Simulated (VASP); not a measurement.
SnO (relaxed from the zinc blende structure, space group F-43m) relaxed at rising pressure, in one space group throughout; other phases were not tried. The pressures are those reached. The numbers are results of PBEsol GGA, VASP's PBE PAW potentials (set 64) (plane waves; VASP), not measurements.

```json
[
 {"P (GPa)": "-0.04", "V (Å³/atom)": "19.447", "k-mesh": "12×12×12"},
 {"P (GPa)": "5.03", "V (Å³/atom)": "18.208", "k-mesh": "12×12×12"},
 {"P (GPa)": "10.00", "V (Å³/atom)": "17.273", "k-mesh": "12×12×12"},
 {"P (GPa)": "19.93", "V (Å³/atom)": "15.890", "k-mesh": "13×13×13"},
 {"P (GPa)": "29.98", "V (Å³/atom)": "14.872", "k-mesh": "9×9×9"}
]
```

A change of mesh leaves a small step in the series.

Task: Fit an equation of state and predict the volume at 44.89 GPa.

Result: Least squares on the third-order Birch-Murnaghan form, P = (3B0/2)(y⁷ − y⁵)[1 + (3/4)(B′ − 4)(y² − 1)] with y = (V0/V)^(1/3), gives V0 = 19.438 Å³/atom, B0 = 68 GPa and B′ = 3.8, and so 13.746 Å³/atom. The run gave 13.811 Å³/atom, +0.5 % from the fit.

Pressures at which the relaxation failed are left out.

The structure was generated: SnO was put into the zinc blende type (F-43m), which need not be its known phase.
